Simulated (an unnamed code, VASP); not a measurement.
# Al8GaN9 (random wurtzite alloy of AlN and GaN): VASP beside the unnamed code

One calculation is typed for both programs; each brings its own data sets. How far apart do they land? Of the first pair: The structure shown is the start of the unnamed-code relaxation below; VASP solves that cell, so the two are compared at the walk's first step.

Program: the unnamed code. Level of theory: plane waves, with VASP 6.6.1 beside it; PBE. Results are calculated unless marked as measured.

## (1) The structure

The cell holds 72 atoms: 32 Al, 36 N and 4 Ga. Its edges and angles: a = 9.362 Å, b = 9.362 Å, c = 10.009 Å, α = 90.0°, β = 90.0°, γ = 120.0°. It derives from AlN (wurtzite), repeated 3×3×2. Wurtzite AlN, 3 x 3 x 2 conventional cells, 4 of 36 Al sites given to Ga at random (x = 0.111), lattice by Vegard's rule (a = 3.121 A, c = 5.005 A); (so at first; earlier steps may have moved the atoms), displaced by a Gaussian of 0.02 A.

As a file:

```xyz
72
Lattice="9.3618 0.0000 0.0000 -4.6809 8.1076 0.0000 0.0000 0.0000 10.0092" Properties=species:S:1:pos:R:3 pbc="T T T"
Al    0.0066    0.0173    0.0108
Al   -0.0002    1.8012    2.4832
Al    0.0060    0.0131    4.9957
Al   -0.0129    1.8159    7.4788
Al    7.7809    2.7275    0.0045
Al   -1.5785    4.4967    2.4871
Al   -1.5848    4.4761    7.5061
Al    6.2140    5.3912    9.9822
Al   -3.1397    7.2102    2.5410
Al    6.1974    5.3825    5.0308
Al   -3.0943    7.2167    7.4975
Al    3.1523    0.0086    0.0056
Al    3.1189    1.8412    2.4838
Al   -1.5481    8.0917    5.0255
Al    3.1297    1.8000    7.4971
Al    1.5959    2.6964   10.0031
Al    1.5710    4.4778    2.4930
Al    1.5792    2.7211    5.0265
Al    1.6002    4.5371    7.5260
Al   -0.0346    5.4029    9.9976
Al   -0.0135    7.1843    2.5030
Al   -0.0045    5.3960    5.0073
Al    6.2552    1.8034    2.4854
Al    6.2345    0.0311    5.0313
Al    6.2931    1.7881    7.5426
Al    4.6734    2.7001    9.9914
Al    4.6631    4.4872    2.4936
Al    4.6688    2.6968    4.9723
Al    4.6630    4.4987    7.4954
Al    3.1107    5.4036    0.0161
Al    3.1487    5.3579    5.0337
Al    3.1113    7.2130    7.4941
N    -0.0149    1.8252    0.5973
N     9.3238    0.0129    3.0841
N    -0.0258    1.8199    5.6022
N     0.0059    0.0386    8.0907
N    -1.6046    4.4774    0.5954
N     7.7844    2.7126    3.1033
N    -1.5645    4.4978    5.6095
N     7.7893    2.7159    8.0931
N    -3.1171    7.1961    0.5761
N     6.2207    5.3880    3.0890
N    -3.1162    7.2050    5.6203
N    -3.1215    5.4350    8.0712
N     3.1437    1.8058    0.5874
N    -1.5799    8.0979    3.1143
N     3.1380    1.7782    5.5788
N     3.1057    0.0001    8.1212
N     1.5595    4.5263    0.6074
N     1.5540    2.7311    3.1257
N     1.5796    4.5585    5.5945
N     1.5709    2.7220    8.0695
N    -0.0011    7.2062    0.6434
N    -0.0141    5.4038    3.0905
N    -0.0305    7.2013    5.6136
N     0.0200    5.4299    8.0925
N     6.2548    1.8258    0.5612
N     1.5846    8.0924    3.1146
N     6.2005    1.8312    5.6244
N     6.2421    0.0287    8.1024
N     4.6711    4.5055    0.6171
N     4.6941    2.6965    3.0828
N     4.6848    4.5258    5.6065
N     4.6713    2.6880    8.1152
N     3.1236    7.2661    0.5911
N     3.1394    5.3967    3.0935
N     3.1461    7.2001    5.5600
N     3.1020    5.3970    8.1009
Ga   -1.5647    2.7388    4.9685
Ga    0.0066    7.2292    7.4948
Ga    6.2603    0.0281    0.0183
Ga    3.1184    7.1868    2.4964
```

## (2) the unnamed code: relaxation, PBE

The unnamed code runs on its PAW soft_1 files.

The two programs are compared at the cell with which this relaxation starts, whose forces are those of its first step.

input.yaml reads:

```yaml
crystal:
  lattice:
    - [9.3618, 0.0, 0.0]
    - [-4.6809, 8.107556625149158, 0.0]
    - [0.0, 0.0, 10.0092]
  atoms:
    - { symbol: Al, position: [0.0017737488012560063, 0.002128484070224346, 0.0010776617717411935] }
    - { symbol: "N", position: [0.11097204743848291, 0.22512816603835648, 0.05967809198859575] }
    - { symbol: Al, position: [0.11105597246869496, 0.22216312184793768, 0.24808707348723688] }
    - { symbol: "N", position: [0.9967326864269693, 0.0015941355098959492, 0.308123773643038] }
    - { symbol: Al, position: [0.0014528983669904831, 0.0016206745677554055, 0.49910851646899645] }
    - { symbol: "N", position: [0.1094778433348956, 0.22447114967626378, 0.5597028322213226] }
    - { symbol: Al, position: [0.11060895298959367, 0.2239793983205216, 0.7471934034672252] }
    - { symbol: "N", position: [0.003016783197884182, 0.004763620257265262, 0.8083291508564144] }
    - { symbol: Al, position: [0.9993426023630161, 0.3364122560640404, 0.00045249024869396836] }
    - { symbol: "N", position: [0.10472309439658661, 0.5522465481738472, 0.05948835697198023] }
    - { symbol: Al, position: [0.10870175906958447, 0.5546250980795386, 0.24847665751757658] }
    - { symbol: "N", position: [0.998800246138631, 0.33457688395130664, 0.31004574091139625] }
    - { symbol: Ga, position: [0.0017696003658108231, 0.33780650557082575, 0.4963949864509357] }
    - { symbol: "N", position: [0.11026629699966564, 0.5547660233909298, 0.5604357402841355] }
    - { symbol: Al, position: [0.10676093487988696, 0.5520897205888112, 0.7499235560981854] }
    - { symbol: "N", position: [0.9995276028473259, 0.3349857447205022, 0.8085685282748458] }
    - { symbol: Al, position: [0.9962339821164546, 0.6649558646676978, 0.9973026710738156] }
    - { symbol: "N", position: [0.11082994539312836, 0.887573384204127, 0.057556511719767375] }
    - { symbol: Al, position: [0.10928538390676368, 0.8893234446718941, 0.25386285858611435] }
    - { symbol: "N", position: [0.9967571885123978, 0.6645663049700172, 0.3086167368145375] }
    - { symbol: Al, position: [0.9939328245232545, 0.6638852828629586, 0.5026171717948205] }
    - { symbol: "N", position: [0.11146946994843257, 0.8886740786197914, 0.5615112110334326] }
    - { symbol: Al, position: [0.1145397353888913, 0.890120381554368, 0.7490657053064934] }
    - { symbol: "N", position: [0.00174743290317417, 0.6703629865781037, 0.8063782698972293] }
    - { symbol: Al, position: [0.33724924451308036, 0.001064588774357273, 0.0005616551454626274] }
    - { symbol: "N", position: [0.4471647843086238, 0.22273203276583325, 0.058689425285419004] }
    - { symbol: Al, position: [0.4467029042767689, 0.2271029218917396, 0.24814839859199425] }
    - { symbol: "N", position: [0.3306401525308778, 0.9988088083538983, 0.3111401423634858] }
    - { symbol: Al, position: [0.3336597643117485, 0.9980401177187507, 0.5020866994442268] }
    - { symbol: "N", position: [0.4448562512610111, 0.2193214511887826, 0.557366019649483] }
    - { symbol: Al, position: [0.44530748455591446, 0.22201068317464706, 0.7490239754522977] }
    - { symbol: "N", position: [0.33174630815792605, 1.570720887629895e-05, 0.8113729304517985] }
    - { symbol: Al, position: [0.33676162930197506, 0.33258018252212784, 0.9993905180032429] }
    - { symbol: "N", position: [0.4457212655202166, 0.5582876894265754, 0.06068527479130825] }
    - { symbol: Al, position: [0.44395533072890764, 0.5522934257805768, 0.24906919552309134] }
    - { symbol: "N", position: [0.33443011286391716, 0.33686352048307544, 0.31228401357951335] }
    - { symbol: Al, position: [0.33650081424266504, 0.33562462434520673, 0.5021927851645228] }
    - { symbol: "N", position: [0.44984993419283087, 0.5622474629282476, 0.5589364125352484] }
    - { symbol: Al, position: [0.4507320430116972, 0.559613461090112, 0.7519093389393127] }
    - { symbol: "N", position: [0.3356653437882718, 0.33573017048981446, 0.8062098326103209] }
    - { symbol: Al, position: [0.32951316265568453, 0.6664084806901013, 0.9988387116059697] }
    - { symbol: "N", position: [0.4442957450154294, 0.8888219179233685, 0.0642797419273684] }
    - { symbol: Al, position: [0.4416234901690216, 0.8861272498016074, 0.25006888508162967] }
    - { symbol: "N", position: [0.33174849901344106, 0.6665181568042781, 0.3087679257504313] }
    - { symbol: Al, position: [0.33229546919385355, 0.6655517546552908, 0.5002672428777373] }
    - { symbol: "N", position: [0.4408570329517615, 0.8882225950435856, 0.5608489655947169] }
    - { symbol: Ga, position: [0.44653000513046204, 0.8916595073334109, 0.7487895703319426] }
    - { symbol: "N", position: [0.3369983835132401, 0.669728808230083, 0.808508117452651] }
    - { symbol: Ga, position: [0.6704417705727029, 0.0034624517610688074, 0.0018249869237329463] }
    - { symbol: "N", position: [0.7807169010022645, 0.22519274752445068, 0.05607016591254773] }
    - { symbol: Al, position: [0.7793792755373933, 0.22243470253849457, 0.24831164741090758] }
    - { symbol: "N", position: [0.6683275924944049, 0.9981262839329597, 0.31117337281886653] }
    - { symbol: Al, position: [0.6678735945236641, 0.0038354091735108556, 0.50266841895307] }
    - { symbol: "N", position: [0.7752503371259393, 0.22586738347807006, 0.5619204891220412] }
    - { symbol: Al, position: [0.7824830628805738, 0.22054345621368412, 0.753565758956538] }
    - { symbol: "N", position: [0.668539364954598, 0.0035457338470458407, 0.8094908189999527] }
    - { symbol: Al, position: [0.6657186096707004, 0.33303096687032707, 0.998221034093245] }
    - { symbol: "N", position: [0.776809298010545, 0.5557105715143612, 0.0616561136324334] }
    - { symbol: Al, position: [0.7748350654815908, 0.5534628528350356, 0.24912681792263447] }
    - { symbol: "N", position: [0.6677049967706243, 0.3325932112543131, 0.30799508939320913] }
    - { symbol: Al, position: [0.6650205400914166, 0.3326285634995537, 0.4967727410201528] }
    - { symbol: "N", position: [0.7795219592045846, 0.5582153807374285, 0.560135183086578] }
    - { symbol: Al, position: [0.7755236624474128, 0.5548715887237935, 0.748849216916471] }
    - { symbol: "N", position: [0.6647393929374961, 0.33153763632845973, 0.8107760739607354] }
    - { symbol: Al, position: [0.6655198811913027, 0.6664862587383457, 0.0016109600076826456] }
    - { symbol: "N", position: [0.7817558156461114, 0.896214275014727, 0.05905757704276512] }
    - { symbol: Ga, position: [0.7763090761582577, 0.8864313572861648, 0.24941002546389004] }
    - { symbol: "N", position: [0.6681625269006871, 0.6656328588400626, 0.30907046874361577] }
    - { symbol: Al, position: [0.6667569974278039, 0.6608499715613942, 0.5029082927572295] }
    - { symbol: "N", position: [0.7800912166137869, 0.8880774347313327, 0.5554858555898671] }
    - { symbol: Al, position: [0.7771753180737798, 0.8896604043592078, 0.7487243161296688] }
    - { symbol: "N", position: [0.6641849024444542, 0.6656767182701525, 0.8093407259658068] }
kpoints:
  mp_grid:
    grid: [1, 1, 1]
hamiltonian:
  xc: pbe
  pseudopotentials:
    kind: paw
    xc_functional: pbe
    paw:
      folder: "./paw"
scf:
  occupations:
    method: fermi_dirac
    width: 0.025
relax:
  f_tol: 0.05
  max_steps: 150
  cell: {}
output:
  forces: true
```

Run with:

```sh
$ python workflow.py
```

This run, without the script's others, took 31 s on 4 threads of Arm Neoverse V2, shared host.

## (3) VASP: single point, PBE, start cell, pair 1

The same cell, functional, mesh and smearing now go to VASP, with its own data sets.

Lines of VASP's logs that name or quote its potential files are left out.

INCAR reads:

```
SYSTEM = Al8GaN9
PREC = Accurate
ENCUT = 520
EDIFF = 1E-06
NELM = 120
ISMEAR = -1
SIGMA = 0.025
LREAL = Auto
ALGO = Normal
GGA = PE
NBANDS = 216
LORBIT = 11
LWAVE = .FALSE.
LCHARG = .FALSE.
ISIF = 2
LASPH = .TRUE.
GGA_COMPAT = .FALSE.
EFERMI = MIDGAP
NCORE = 2
```

POSCAR reads:

```
Al8GaN9
1.0
    9.3618000000      0.0000000000      0.0000000000
   -4.6809000000      8.1075570000      0.0000000000
    0.0000000000      0.0000000000     10.0092000000
Al N Ga
32 36 4
Direct
    0.0017718985      0.0021338117      0.0010790073
    0.1110601868      0.2221631004      0.2480917556
    0.0014487906      0.0016157765      0.4991108180
    0.1106101717      0.2239762237      0.7471925828
    0.9993401682      0.3364145328      0.0004495864
    0.1087046119      0.5546306982      0.2484813971
    0.1067612447      0.5520898589      0.7499200735
    0.9962411745      0.6649598640      0.9973024817
    0.1092856842      0.8893184470      0.2538664429
    0.9939314747      0.6638867911      0.5026175918
    0.1145360395      0.8901201681      0.7490608640
    0.3372498037      0.0010607388      0.0005594853
    0.4467001289      0.2270967691      0.2481517004
    0.3336585867      0.9980441704      0.5020880790
    0.4453129138      0.2220150904      0.7490209008
    0.3367586569      0.3325786054      0.9993905607
    0.4439593792      0.5522995398      0.2490708548
    0.3364980821      0.3356251458      0.5021879871
    0.4507355194      0.5596137036      0.7519082444
    0.3295056106      0.6664029621      0.9988410662
    0.4416199179      0.8861238965      0.2500699357
    0.3322952753      0.6655519042      0.5002697518
    0.7793793317      0.2224344522      0.2483115534
    0.6678689560      0.0038359274      0.5026675459
    0.7824841343      0.2205473239      0.7535667186
    0.6657163569      0.3330349697      0.9982216361
    0.7748281322      0.5534589519      0.2491307997
    0.6650214845      0.3326279421      0.4967729689
    0.7755266654      0.5548773817      0.7488510570
    0.6655204950      0.6664893013      0.0016085202
    0.6667611853      0.6608525848      0.5029073253
    0.7771718365      0.8896638038      0.7487211765
    0.1109700765      0.2251233016      0.0596750989
    0.9967365056      0.0015911081      0.3081265236
    0.1094789150      0.2244695905      0.5597050713
    0.0030107158      0.0047609903      0.8083263398
    0.1047264389      0.5522502031      0.0594852735
    0.9987951321      0.3345767412      0.3100447588
    0.1102678887      0.5547663741      0.5604344004
    0.9995220496      0.3349837688      0.8085661192
    0.1108301908      0.8875793288      0.0575570475
    0.9967595021      0.6645651705      0.3086160732
    0.1114751968      0.8886770700      0.5615134077
    0.0017516469      0.6703622312      0.8063781321
    0.4471660437      0.2227304723      0.0586860089
    0.3306441634      0.9988088890      0.3111437478
    0.4448550707      0.2193262409      0.5573672222
    0.3317479261      0.0000123342      0.8113735363
    0.4457220195      0.5582816131      0.0606841706
    0.3344230006      0.3368585629      0.3122826999
    0.4498548442      0.5622532164      0.5589357791
    0.3356670042      0.3357361533      0.8062082884
    0.4442950413      0.8888250801      0.0642808616
    0.3317508642      0.6665139696      0.3087659353
    0.4408524324      0.8882207057      0.5608440235
    0.3370029355      0.6697331884      0.8085061743
    0.7807180321      0.2251973067      0.0560684171
    0.6683275761      0.9981305096      0.3111737202
    0.7752508881      0.2258633519      0.5619230308
    0.6685327557      0.0035399073      0.8094952644
    0.7768112454      0.5557161054      0.0616532790
    0.6677054550      0.3325909395      0.3079966431
    0.7795265577      0.5582199422      0.5601346761
    0.6647458236      0.3315425349      0.8107740878
    0.7817604090      0.8962132489      0.0590556688
    0.6681606159      0.6656382434      0.3090656596
    0.7800935163      0.8880726956      0.5554889502
    0.6641841589      0.6656752459      0.8093454022
    0.0017674853      0.3378082942      0.4963933181
    0.4465359624      0.8916619396      0.7487911122
    0.6704398237      0.0034659022      0.0018283179
    0.7763144612      0.8864322508      0.2494105423
```

KPOINTS reads:

```
Automatic mesh
0
Gamma
1 1 1
0 0 0
```

PAW data sets: Al, N and Ga_d (PBE family, release 64).

Run with:

```sh
$ mpirun -np 8 vasp_gam
```

What it wrote:

```text
[banner, memory and clock lines left out]
running    8 mpi-ranks, on    1 nodes
[...]
LDA part: xc-table for (Slater+PW92), standard interpolation
 POSCAR, INCAR and KPOINTS ok, starting setup
[...]
entering main loop
       N       E                     dE             d eps       ncg     rms          rms(c)
DAV:   1     0.506855742834E+04    0.50686E+04   -0.13917E+05   432   0.182E+03
DAV:   2     0.475199134902E+03   -0.45934E+04   -0.43012E+04   512   0.534E+02
DAV:   3    -0.499441905336E+03   -0.97464E+03   -0.91773E+03   528   0.215E+02
DAV:   4    -0.602096049768E+03   -0.10265E+03   -0.10132E+03   584   0.734E+01
[...]
DAV:  16    -0.519948888477E+03    0.22337E-07   -0.23185E-05   624   0.276E-02    0.415E-03
DAV:  17    -0.519948889254E+03   -0.77701E-06   -0.10927E-05   384   0.112E-02    0.330E-03
DAV:  18    -0.519948889113E+03    0.14067E-06   -0.97109E-07   248   0.830E-03
   1 F= -.51994889E+03 E0= -.51994889E+03  d E =0.000000E+00
```

Parts of OUTCAR (step 3):

```text
 POSITION                                       TOTAL-FORCE (eV/Angst)
 -----------------------------------------------------------------------------------
      0.00660      0.01730      0.01080         0.257090      0.045838     -0.335399
     -0.00020      1.80120      2.48320        -0.151266      0.240005      0.473895
      0.00600      0.01310      4.99570        -0.070311     -0.033932      0.192770
     -0.01290      1.81590      7.47880         0.266074      0.106506      0.477954
      7.78090      2.72750      0.00450         0.557687     -0.430430     -0.291370
     -1.57850      4.49670      2.48710         0.002469      0.339651      0.382257
     -1.58480      4.47610      7.50610         0.531735      0.857283     -0.035348
      6.21400      5.39120      9.98220         0.114981      0.472293      0.327758
     -3.13970      7.21020      2.54100         0.079369     -0.223382     -0.566484
      6.19740      5.38250      5.03080         1.101176      0.665914     -0.479082
     -3.09430      7.21670      7.49750        -0.683527      0.235892      0.377858
      3.15230      0.00860      0.00560        -0.566769     -0.445112      0.246044
      3.11890      1.84120      2.48380        -0.067915     -0.911570      0.633596
     -1.54810      8.09170      5.02550        -0.464366      0.017404     -0.446855
[...]
-----------------------------------------------------------------------------------
    total drift:                                0.002049      0.003593     -0.021056

  FREE ENERGIE OF THE ION-ELECTRON SYSTEM (eV)
  ---------------------------------------------------
  free  energy   TOTEN  =      -519.9488891131 eV

  energy  without entropy=     -519.9488891131  energy(sigma->0) =     -519.94888911
```

The run ends at a pressure of 4.33 GPa, with forces up to 2.1 eV/Å.

## (4) Differences

Known differences besides the potentials themselves: the unnamed code takes its cutoff from its data sets, VASP runs at 520 eV. Total energies have different zeros and are not compared.

Forces on 10 of the 72 atoms, those with the largest forces and the largest differences (eV/Å; atoms numbered as in POSCAR):

| atom | unnamed code x, y, z | VASP x, y, z |
| --- | --- | --- |
| Al31 | -0.462, 1.392, -0.808 | -0.461, 1.393, -0.805 |
| N34 | 1.616, 0.595, 0.508 | 1.619, 0.594, 0.509 |
| N38 | 0.310, -0.165, -1.874 | 0.312, -0.163, -1.871 |
| N55 | 0.735, 0.001, -1.464 | 0.737, 0.002, -1.465 |
| N56 | -0.452, -1.420, 0.491 | -0.454, -1.426, 0.493 |
| N58 | -1.580, 0.917, 0.158 | -1.584, 0.917, 0.157 |
| N59 | -0.104, -0.612, 0.138 | -0.112, -0.619, 0.142 |
| N65 | 1.068, -1.556, -0.812 | 1.064, -1.556, -0.817 |
| Ga69 | -0.394, -0.692, 0.669 | -0.389, -0.684, 0.665 |
| Ga71 | -0.683, -0.461, -0.262 | -0.671, -0.460, -0.256 |

The forces differ by 2.7 meV/Å r.m.s., which is 0.5 % of the r.m.s. force of 0.545 eV/Å (both taken over all components).

## (5) the unnamed code: relaxation, PBE

This run makes the geometry at which the two programs are then compared. The cell compared in this pair holds 774.75 Å³, against 759.71 Å³ for the pair before.

The structure compared here is the end of the unnamed-code relaxation.

This is the run of step 2 again, met here at its other cell.

(Part 1 of 2 ends here.)

[Lines on the potential files, build, host, timing and source positions are cut from VASP's logs without a mark.]

[Logs are printed without paths, hosts, clocks, repeated set-up lines and the standing remarks that a program may print on its own settings, such as how far it seeks lower states.]

[Hosts, paths, dates, database ids (printed as entryN), source tags and the programs' standing remarks are cut or masked in the printed files.]

[VASP runs that did not converge can be left out without a line of their own.]
